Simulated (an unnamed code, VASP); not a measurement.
# Cross-check of PtSe2 between VASP and the unnamed code

Wanted: the spread between two codes on one cell, functional and k mesh. The cell is generated by rule, not measured, and may not be a known phase. The cell is taken from a series of runs on this material, whose earlier steps may have relaxed, scaled, displaced or heated it; both programs get it as it stands.

Main program and level: unnamed code; plane waves, with VASP 6.6.1 beside it; LDA.

The structure was built from a prototype and need not be the compound's stable phase.

### Step 1. The structure

It takes space group Pm (No. 6, monoclinic). The conventional cell has a = 5.634 Å, b = 3.963 Å, c = 11.268 Å, α = 90.00°, β = 90.00°, γ = 90.00°. Nearest to Pt lie 6 Se at 2.46 to 2.49 Å. Pt has 6 Se at 2.45 to 2.50 Å nearest. Pt has 6 Se at 2.46 to 2.50 Å nearest. Nearest to Se lie 3 Pt at 2.46 to 2.49 Å. Nearest to Se lie 3 Pt at 2.48 to 2.50 Å. Farther neighbours and most contacts between anions are not listed.

Structure file:

```
Pt Se
1.0
     0.00000    0.00000    3.96301
     5.63403    0.00000    0.00000
     0.00000   11.26806    0.00000
Pt Se
4 8
Cartesian
  0.0116 0.0104 0.0000
  5.6224 5.6236 0.0000
  2.8247 2.8101 1.9815
  2.8093 8.4579 1.9815
  1.7264 1.7676 0.0000
  1.7652 7.3581 0.0000
  3.8736 3.9014 0.0000
  3.9029 9.5090 0.0000
  4.5355 1.0419 1.9815
  4.5901 6.7345 1.9815
  1.0954 4.5865 1.9815
  1.0470 10.1732 1.9815
```

### Step 2. VASP: single point, LDA, pair 1

With cell and atoms fixed, the geometry can't cause a difference; cores, projectors, grids and the points listed under the comparison can.

Lines of VASP's logs that name or quote its potential files are left out.

INCAR

```
SYSTEM = PtSe2
PREC = Accurate
ENCUT = 500
EDIFF = 1E-06
NELM = 120
ISMEAR = 1
SIGMA = 0.2
LREAL = .FALSE.
ALGO = Normal
GGA = PW92
NBANDS = 56
LASPH = .TRUE.
LORBIT = 11
LWAVE = .FALSE.
LCHARG = .FALSE.
ISIF = 2
GGA_COMPAT = .FALSE.
KPAR = 2
```

POSCAR

```
PtSe2
1.0
    0.0000000000      0.0000000000      3.9630057640
    5.6340289577      0.0000000000      0.0000000000
    0.0000000000     11.2680579154      0.0000000000
Pt Se
4 8
Direct
    0.0000000000      0.0020668657      0.0009265030
    0.0000000000      0.9979331343      0.4990734970
    0.5000000000      0.5013669481      0.2493872454
    0.5000000000      0.4986330519      0.7506127546
    0.0000000000      0.3064312409      0.1568642173
    0.0000000000      0.3133116070      0.6530072066
    0.0000000000      0.6875282952      0.3462383571
    0.0000000000      0.6927288569      0.8438902189
    0.5000000000      0.8050270044      0.0924692181
    0.5000000000      0.8147158436      0.5976593580
    0.5000000000      0.1944175156      0.4070318259
    0.5000000000      0.1858396365      0.9028395981
```

KPOINTS

```
Automatic mesh
0
Gamma
10 6 4
0 0 0
```

Potentials, in the order of the species: Pt and Se (LDA family, release 64).

Started as:

```bash
mpirun -np 2 vasp_std
```

Numbers of over 12 decimals in the logs are rounded to 6 here.

Output:

```text
[banner, memory and clock lines left out]
running    2 mpi-ranks, on    1 nodes
 distrk:  each k-point on    1 cores,    2 groups
 distr:  one band on    1 cores,    1 groups

 POSCAR found type information on POSCAR PtSe
 POSCAR found :  2 types and      12 ions
|                                                                             |
|               ----> ADVICE to this user running VASP <----                  |
|                                                                             |
|     You enforced a specific xc type in the INCAR file but a different       |
|     [... a line on the potential file left out ...]
|     I HOPE YOU KNOW WHAT YOU ARE DOING!                                     |
|                                                                             |

 LDA part: xc-table for (Slater(with rela. corr.)+PW92), standard interpolation
 POSCAR, INCAR and KPOINTS ok, starting setup
 FFT: planning ... GRIDC
 FFT: planning ... GRID_SOFT
 FFT: planning ... GRID
 WAVECAR not read
 entering main loop
       N       E                     dE             d eps       ncg     rms          rms(c)
DAV:   1     0.507479477513E+03    0.50748E+03   -0.38968E+04  9416   0.136E+03
DAV:   2    -0.299738291613E+02   -0.53745E+03   -0.51862E+03 11048   0.262E+02
DAV:   3    -0.673818172848E+02   -0.37408E+02   -0.36155E+02 11208   0.662E+01
DAV:   4    -0.681496237801E+02   -0.76781E+00   -0.76386E+00 10904   0.101E+01
DAV:   5    -0.681650620077E+02   -0.15438E-01   -0.15430E-01 11136   0.134E+00    0.278E+01
DAV:   6    -0.656979652844E+02    0.24671E+01   -0.26391E+01 10568   0.280E+01    0.207E+01
DAV:   7    -0.643786510107E+02    0.13193E+01   -0.69434E+00 10104   0.155E+01    0.881E+00
DAV:   8    -0.645653889392E+02   -0.18674E+00   -0.34707E+00 11008   0.673E+00    0.488E+00
DAV:   9    -0.642342843841E+02    0.33110E+00   -0.15878E+00 10888   0.546E+00    0.143E+00
DAV:  10    -0.642140357816E+02    0.20249E-01   -0.11007E-01 10568   0.163E+00    0.475E-01
DAV:  11    -0.642138701842E+02    0.16560E-03   -0.13459E-02 10568   0.492E-01    0.283E-01
DAV:  12    -0.642136355990E+02    0.23459E-03   -0.24685E-03 10784   0.204E-01    0.176E-01
DAV:  13    -0.642135372204E+02    0.98379E-04   -0.81903E-04 10584   0.131E-01    0.993E-02
DAV:  14    -0.642135046747E+02    0.32546E-04   -0.37082E-04 10528   0.838E-02    0.244E-02
DAV:  15    -0.642135039186E+02    0.75610E-06   -0.48296E-05 10400   0.278E-02    0.109E-02
DAV:  16    -0.642135030490E+02    0.86953E-06   -0.35116E-06  8016   0.100E-02
   1 F= -.64213503E+02 E0= -.64207821E+02  d E =-.170460E-01
```

OUTCAR, selected parts (step 2):

```text
ion  position               nearest neighbor table
   1  0.000  0.002  0.001-   5 2.46   8 2.48  12 2.49  12 2.49   9 2.49   9 2.49
   2  0.000  0.998  0.499-   7 2.45   6 2.48  10 2.50  10 2.50  11 2.50  11 2.50
   3  0.500  0.501  0.249-   9 2.46  11 2.48   7 2.49   7 2.49   5 2.49   5 2.49
   4  0.500  0.499  0.751-  12 2.46  10 2.48   6 2.50   6 2.50   8 2.50   8 2.50
   5  0.000  0.306  0.157-   1 2.46   3 2.49   3 2.49
   6  0.000  0.313  0.653-   2 2.48   4 2.50   4 2.50
   7  0.000  0.688  0.346-   2 2.45   3 2.49   3 2.49
   8  0.000  0.693  0.844-   1 2.48   4 2.50   4 2.50
   9  0.500  0.805  0.092-   3 2.46   1 2.49   1 2.49
  10  0.500  0.815  0.598-   4 2.48   2 2.50   2 2.50
  11  0.500  0.194  0.407-   3 2.48   2 2.50   2 2.50
  12  0.500  0.186  0.903-   4 2.46   1 2.49   1 2.49

  LATTYP: Found a simple orthorhombic cell.
 ALAT       =     3.9630057640
 B/A-ratio  =     1.4216555042
 C/A-ratio  =     2.8433110085

 Subroutine GETGRP returns: Found  2 space group operations
 (whereof  2 operations were pure point group operations)

The static configuration has the point symmetry C_1h.

 Found     84 irreducible k-points:

   k-points           NKPTS =     84   k-points in BZ     NKDIM =     84   number of bands    NBANDS=     56

   dimension x,y,z NGX =    30 NGY =   42 NGZ =   84
   dimension x,y,z NGXF=    60 NGYF=   84 NGZF=  168

   ENCUT  =  500.0 eV  36.75 Ry    6.06 a.u.   7.23 10.27 20.54*2*pi/ulx,y,z

   NELECT =      88.0000    total number of electrons

 k-points in reciprocal lattice and weights: Automatic mesh
   0.00000000  0.00000000  0.00000000       0.004
   0.10000000  0.00000000  0.00000000       0.008
   0.20000000  0.00000000  0.00000000       0.008
   0.30000000  0.00000000  0.00000000       0.008
   0.40000000  0.00000000  0.00000000       0.008
   0.50000000  0.00000000  0.00000000       0.004
   0.00000000  0.16666667  0.00000000       0.008
   0.10000000  0.16666667  0.00000000       0.017
   0.20000000  0.16666667  0.00000000       0.017
[...]
0.40000000  0.50000000  0.50000000       0.008
   0.50000000  0.50000000  0.50000000       0.004

 average (electrostatic) potential at core
       1 -69.2632       2 -69.2636       3 -69.2638       4 -69.2641       5 -59.3475
       6 -59.3268       7 -59.3557       8 -59.3185       9 -59.3410      10 -59.3339
      11 -59.3216      12 -59.3532

 E-fermi :   5.4981

 k-point     1 :       0.0000    0.0000    0.0000
  band No.  band energies     occupation
    ...
     38       4.1927      2.00000
     39       4.5091      2.00000
     40       4.8196      2.00002
     41       4.8948      2.00017
     42       4.9113      2.00027
     43       5.7448     -0.07089
     44       5.7504     -0.07052
     45       6.0293     -0.00112
     46       7.6486     -0.00000
     47       7.6575     -0.00000
    ...

 k-point     2 :       0.1000    0.0000    0.0000
  band No.  band energies     occupation
    ...
     38       4.4487      2.00000
     39       4.4768      2.00000
     40       4.8014      2.00001
     41       4.8886      2.00014
     42       4.9013      2.00020
     43       5.6819     -0.02920
     44       5.6886     -0.03891
     45       5.8454     -0.03398
     46       7.1358     -0.00000
     47       7.1381     -0.00000
    ...

 k-point     3 :       0.2000    0.0000    0.0000
  band No.  band energies     occupation
    ...
     41       5.0469      2.00643
     42       5.0688      2.00969
     43       5.4067      1.69131
     44       5.4523      1.37655
     45       5.4634      1.28864
     46       6.3177     -0.00000
     47       6.3221     -0.00000
     48       7.0338     -0.00000
     49       7.0360     -0.00000
     50       7.1722     -0.00000
    ...

  Total        0.3611838      0.3590638      0.3163047      0.0330767      0.0000000      0.0000000
  in kB        2.3000959      2.2865958      2.0142962      0.2106396      0.0000000      0.0000000
  external PRESSURE =       2.2003293 kB  Pullay stress =       0.0000000 kB

  energy-cutoff  :      500.00
  volume of cell :      251.59
      direct lattice vectors                 reciprocal lattice vectors
     0.000000000  0.000000000  3.963005764     0.000000000  0.000000000  0.252333723
     5.634028958  0.000000000  0.000000000     0.177492875  0.000000000  0.000000000
     0.000000000 11.268057915  0.000000000     0.000000000  0.088746438  0.000000000

 POSITION                                       TOTAL-FORCE (eV/Angst)
 -----------------------------------------------------------------------------------
      0.01164      0.01044      0.00000         0.122547      0.098308      0.000000
      5.62238      5.62359      0.00000        -0.113201     -0.088174      0.000000
      2.82472      2.81011      1.98150         0.084355     -0.068606      0.000000
      2.80931      8.45795      1.98150        -0.075145      0.058508      0.000000
      1.72644      1.76756      0.00000        -0.092070      0.068447      0.000000
      1.76521      7.35812      0.00000         0.056293     -0.100494      0.000000
      3.87355      3.90143      0.00000        -0.046280      0.067752      0.000000
      3.90285      9.50900      0.00000         0.072842     -0.026944      0.000000
      4.53555      1.04195      1.98150        -0.117776     -0.097217      0.000000
      4.59013      6.73446      1.98150         0.091446      0.123631      0.000000
      1.09535      4.58646      1.98150         0.103544      0.068814      0.000000
      1.04703     10.17325      1.98150        -0.086554     -0.104025      0.000000
 -----------------------------------------------------------------------------------
    total drift:                               -0.000094     -0.000169      0.000000

  FREE ENERGIE OF THE ION-ELECTRON SYSTEM (eV)
  ---------------------------------------------------
  free  energy   TOTEN  =       -64.2135030490 eV

  energy  without entropy=      -64.1964570793  energy(sigma->0) =      -64.20782106

 total charge
# of ion       s       p       d       tot
------------------------------------------
    1        0.666   0.664   8.107   9.437
    2        0.666   0.664   8.104   9.435
    3        0.666   0.664   8.108   9.438
    4        0.666   0.665   8.103   9.434
    5        1.487   2.230   0.072   3.789
    6        1.490   2.224   0.070   3.783
    7        1.487   2.230   0.072   3.789
    8        1.489   2.225   0.070   3.784
    9        1.487   2.229   0.072   3.788
   10        1.489   2.224   0.070   3.784
   11        1.489   2.226   0.070   3.785
   12        1.487   2.228   0.072   3.788
--------------------------------------------------
tot         14.571  20.473  32.990  68.034

[... 3 further parts left out ...]
```

The run ends at a pressure of 0.22 GPa, with forces up to 0.16 eV/Å.

### Step 3. The unnamed code: single point, LDA, pair 1

The unnamed code runs on its default PAW (the set named soft_2) files.

The same cell, functional (in two slightly different forms), mesh and smearing now go to the unnamed code, which takes its cutoff from its data sets.

input.yaml

```yaml
crystal:
  lattice:
    - [0.0, 0.0, 3.963005764]
    - [5.6340289577, 0.0, 0.0]
    - [0.0, 11.2680579154, 0.0]
  atoms:
    - { symbol: Pt, position: [0.0, 0.0020668657, 0.000926503] }
    - { symbol: Pt, position: [0.0, -0.0020668657, 0.499073497] }
    - { symbol: Pt, position: [0.5, 0.5013669481, 0.2493872454] }
    - { symbol: Pt, position: [0.5, 0.4986330519, 0.7506127546] }
    - { symbol: Se, position: [0.0, 0.3064312409, 0.1568642173] }
    - { symbol: Se, position: [0.0, 0.313311607, 0.6530072066] }
    - { symbol: Se, position: [0.0, 0.6875282952, 0.3462383571] }
    - { symbol: Se, position: [0.0, 0.6927288569, 0.8438902189] }
    - { symbol: Se, position: [0.5, 0.8050270044, 0.0924692181] }
    - { symbol: Se, position: [0.5, 0.8147158436, 0.597659358] }
    - { symbol: Se, position: [0.5, 0.1944175156, 0.4070318259] }
    - { symbol: Se, position: [0.5, 0.1858396365, 0.9028395981] }
kpoints:
  mp_grid: { grid: [10, 6, 4] }
hamiltonian:
  xc: lda
scf:
  occupations: { method: methfessel_paxton, width: 0.2 }
output:
  forces: true
  stress: true
  eigenvalues: true
```

Started as:

```bash
dft run input.yaml --threads 8 --pin off --max-ram 14336MiB --backend cpu --events-out ev --progress --plain --runs-dir out
```

Output:

```text
Engine: dft, aarch64-unknown-linux-gnu
Pseudopotentials: kind: paw
Pseudopotential: Pt, paw, valence charge 18, recommended cutoff 420 eV (normal), Pt.paw
Pseudopotential: Se, paw, valence charge 16, recommended cutoff 420 eV (normal), Se.paw
Functional definition: SPW92
  exchange = slater_x
  correlation = pw_c
Crystal: 12 atoms, lattice volume = 251.590 Å³
Basis set: ecut = 420 eV, 4919 PW (Γ)
Bands: 120, of which v1, the nominal top of the filled ones, is band 100 counted from 1 (99 counted from 0)
Symmetry: 2 space group operations
Space group: Pm (ITA 6), of the structure as read, at distance tolerance 6.3e-5 Å
k-points: 84 of 240 (time reversal used)
Non-local potential: Pt, projectors of the file, l = 0: 3, l = 1: 2, l = 2: 2, l = 3: 1
Non-local potential: Se, projectors of the file, l = 0: 2, l = 1: 2, l = 2: 3, l = 3: 1
PAW form: soft (Blöchl's): semilocal exchange-correlation on the pseudo side does not see the compensation charge
PAW frozen core: Pt, regenerated for the run's functional, and the local potential with it (the file was generated under x = pbe(κ = 0.804, μ = 0.219515), c = pbe(β = 0.066725))
PAW frozen core: Se, regenerated for the run's functional, and the local potential with it (the file was generated under x = pbe(κ = 0.804, μ = 0.219515), c = pbe(β = 0.066725))
PAW one-centre angular grid: Pt, 590 points (default); XC on 64 Gauss nodes
PAW one-centre angular grid: Se, 590 points (default); XC on 64 Gauss nodes
Initial density: superposition of atomic densities (neutral atoms: chi_scale 0, normalization atom), corrected by the library's trained network
Initial wavefunctions: pseudopotential atomic-orbital guess
Functional: x = slater, c = lda
SCF iter   1: F=—  HF=-92046.976618 eV  |F-HF|=—  |Δ(HF+E_count)|=         —  Δρ=7.50e-3  dr2=9.72e-2  ethr=1.77e-3  ⟨swp⟩=5.2  Hψ=33941  notcnv=0  defer=25
preconditioner: auto → LDOS  [metal: Δε(μ)=0.001 eV  Ē_g=10.046 eV  σ=0.200 eV  W_gap=0.00  n_scr=78 (ndim 8)  ℏωp=22.0 eV  f_vac=0.047  D(μ)=14.42/eV (n_scr^D=142)  β→1.0]
SCF iter   2: F=—  HF=-92046.962038 eV  |F-HF|=—  |Δ(HF+E_count)|=   1.46e-2  S|Δr|=    0.00e0  Δρ=3.18e-3  dr2=3.02e-2  ethr=4.86e-5  ⟨swp⟩=2.0  Hψ=18684  notcnv=0  defer=35
SCF iter   3: F=—  HF=-92046.955041 eV  |F-HF|=—  |Δ(HF+E_count)|=   7.00e-3  S|Δr|=    0.00e0  Δρ=1.38e-3  dr2=8.35e-3  ethr=1.51e-5  ⟨swp⟩=2.0  Hψ=16187  notcnv=0  defer=35
SCF iter   4: F=—  HF=-92046.953309 eV  |F-HF|=—  |Δ(HF+E_count)|=   1.73e-3  S|Δr|=    0.00e0  Δρ=6.34e-4  dr2=1.48e-3  ethr=4.17e-6  ⟨swp⟩=2.0  Hψ=12658  notcnv=0  defer=35
SCF iter   5: F=—  HF=-92046.952995 eV  |F-HF|=—  |Δ(HF+E_count)|=   3.14e-4  S|Δr|=    0.00e0  Δρ=1.80e-4  dr2=1.43e-4  ethr=7.39e-7  ⟨swp⟩=2.0  Hψ=12779  notcnv=0  defer=35
SCF iter   6: F=—  HF=-92046.952966 eV  |F-HF|=—  |Δ(HF+E_count)|=   2.88e-5  S|Δr|=    0.00e0  Δρ=2.83e-5  dr2=3.83e-6  ethr=7.13e-8  ⟨swp⟩=2.0  Hψ=12056  notcnv=0  defer=35
SCF iter   7: F=—  HF=-92046.952844 eV  |F-HF|=—  |Δ(HF+E_count)|=   1.23e-4  S|Δr|=    0.00e0  Δρ=1.32e-5  dr2=9.36e-7  ethr=1.91e-9  ⟨swp⟩=2.0  Hψ=16340  notcnv=0  defer=35
SCF iter   8: F=-92046.952843 eV  HF=-92046.952843 eV  |F-HF|=4.94e-8  |Δ(HF+E_count)|=   1.83e-7  S|Δr|=    0.00e0  Δρ=4.16e-6  dr2=7.20e-8  ethr=5.00e-11  ⟨swp⟩=7.9  Hψ=47146  notcnv=0
SCF 1 converged in 8 iterations: F = -92046.952843 eV  dr2 = 7.20e-8
  greatest PAW one-centre occupation: 1.000 electrons in one spin orbital (limit 2), on the Se atom at site 6 (counted from 0), in its partial waves of l = 2
SCF converged after 8 iterations
Stability not checked: this state was not tested for a lower state beside it, because cold or Methfessel-Paxton smearing, or corrected tetrahedra, fill the levels in a way that the test cannot read (fill_not_monotonic; see scf.lower_state_search)
Free energy (F): -92046.952843 eV
Harris-Foulkes:  -92046.952843 eV  (|F-HF|=4.94e-8)
Internal energy: -92046.935261 eV  (E = F + TS)
E sigma→0 (E₀):  -92046.948448 eV
Entropy (-TS):   -0.017583 eV (-1.465 meV/atom)
Fermi energy:    11.755801 eV
Step filling:    the computed levels leave a gap of 0.0003 eV = 0.0 smearing widths at the electron count; against every level under it full and every level over it empty, smearing changes F+E_penalty+E_count by -5.385 meV and its σ→0 estimate by -0.989 meV
--- Per-component energies (eV) ---
  E_band       = -4054.463267
  E_kinetic    = 3508.390850
  E_local      = -27626.776777  (includes V_loc(G=0)·N_el)
  E_nonlocal   = -3875.718322
  E_hartree    = 12712.852560
  E_xc         = -1870.714050
  E_vxc        = -1999.493572  (∫ρ·V_xc dr)
  E_paw        = -51334.220264  (= ΣΔE_a)
  E_vpaw       = 513.456013  (= ΣTr[D̂ρ^β])
  E_aug_tail   = -0.004253  (compensation charges beyond the density's cutoff)
  E_ewald      = -23580.339383
  E_core_change = 19.594376  (= ΣΔE_core)
  E_smearing   = -0.017583  (= −TS)
  E_closure    = 0.000000  (closes the sum)
  Σ components = -92046.952843   (vs F -92046.952843, Δ=0.00e0)
--- Forces (eV/Å), atoms counted from 1 ---
  atom   1  Pt     0.12510722     0.10101476     0.00000000
  atom   2  Pt    -0.11560477    -0.09039863     0.00000000
  atom   3  Pt     0.08608296    -0.07041604     0.00000000
  atom   4  Pt    -0.07668165     0.05987247     0.00000000
  atom   5  Se    -0.08895310     0.07284751     0.00000000
  atom   6  Se     0.06176168    -0.09621002     0.00000000
  atom   7  Se    -0.05066922     0.06452545     0.00000000
  atom   8  Se     0.06843577    -0.03218912     0.00000000
  atom   9  Se    -0.11455110    -0.10219569     0.00000000
  atom  10  Se     0.09720878     0.11964307     0.00000000
  atom  11  Se     0.09955085     0.07434167     0.00000000
  atom  12  Se    -0.09169484    -0.10083625     0.00000000
  max |Σ_I F_I| component: 7.43e-6 eV/Å
--- Stress (GPa, compression-positive) ---
       -0.000510       0.021488       0.000000
        0.021488      -0.002628       0.000000
        0.000000       0.000000      -0.116752
  P = ⅓ Tr σ = -0.0400 GPa (-0.400 kbar)
--- Band table (eV; the first three rows and the last of 84) ---
  k-point 0: bands = [... 96 lower, 11.1509, 11.1678, 12.0009, 12.0065, 12.2811, 13.9112, 13.9199, 13.9588, ... 16 higher]
  k-point 1: bands = [... 96 lower, 11.0749, 11.4606, 11.6333, 12.1553, 12.2291, 13.3848, 13.8769, 14.0416, ... 16 higher]
  k-point 2: bands = [... 96 lower, 11.0225, 11.0474, 11.8113, 11.8623, 12.7153, 12.8031, 13.9745, 14.0023, ... 16 higher]
  k-point 83: bands = [... 96 lower, 11.0702, 11.1007, 11.2084, 11.2267, 11.7226, 11.7315, 11.7481, 11.7488, ... 16 higher]
```

Run time: 61 s. Hardware: 8 threads of Arm Neoverse N1, shared host; peak memory 2.4 GiB.

The run ends at a pressure of -0.04 GPa, with forces up to 0.16 eV/Å.

### Step 4. Side by side

Known differences besides the potentials themselves: the data sets hold 200 valence electrons in the unnamed code (on its default PAW (the set named soft_2) files) and 88 in VASP; the cutoff is 420 eV in the unnamed code and 500 eV in VASP; VASP's log shows a relativistic correction to its local exchange, the unnamed code's none. Total energies have different zeros and are not compared.

Both answers:

| quantity | unnamed code | VASP | difference |
| --- | --- | --- | --- |
| pressure (GPa) | -0.04 | 0.22 | -0.26 |

Forces on 8 of the 12 atoms, those with the largest forces and the largest differences (eV/Å; atoms numbered as in POSCAR):

```
atom        unnamed x, y, z           VASP x, y, z
 Pt1    0.125, 0.101, 0.000    0.123, 0.098, 0.000
 Pt2  -0.116, -0.090, 0.000  -0.113, -0.088, 0.000
 Se6   0.062, -0.096, 0.000   0.056, -0.100, 0.000
 Se8   0.068, -0.032, 0.000   0.073, -0.027, 0.000
 Se9  -0.115, -0.102, 0.000  -0.118, -0.097, 0.000
Se10    0.097, 0.120, 0.000    0.091, 0.124, 0.000
Se11    0.100, 0.074, 0.000    0.104, 0.069, 0.000
Se12  -0.092, -0.101, 0.000  -0.087, -0.104, 0.000
```

The forces differ by 3.1 meV/Å r.m.s., which is 4.4 % of the r.m.s. force of 0.072 eV/Å (both taken over all components).

(Part 1 of 2 ends here.)

[Lines on the potential files, build, host, timing and source positions are cut from VASP's logs without a mark.]

[Logs are printed without paths, hosts, clocks, repeated set-up lines and the standing remarks that a program may print on its own settings, such as how far it seeks lower states.]

[Hosts, paths, dates, database ids (printed as entryN), source tags and the programs' standing remarks are cut or masked in the printed files.]

[VASP runs that did not converge can be left out without a line of their own.]
